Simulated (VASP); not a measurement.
Calculation: r2SCAN meta-GGA, VASP's PBE PAW potentials (set 64) (plane waves; VASP).

Gaps are without spin-orbit coupling.

Question: Order these crystals (KCl at a fixed lattice constant of 6.29 Å, the others relaxed) by band gap, smallest first: SrTiO3, Pm-3m (221); AlN, Fm-3m (225); BaTiO3, R3m (160); KCl, Fm-3m (225).

Answer: SrTiO3, Pm-3m (221) (2.26 eV), BaTiO3, R3m (160) (2.75 eV), AlN, Fm-3m (225) (5.56 eV), KCl, Fm-3m (225) (5.83 eV)
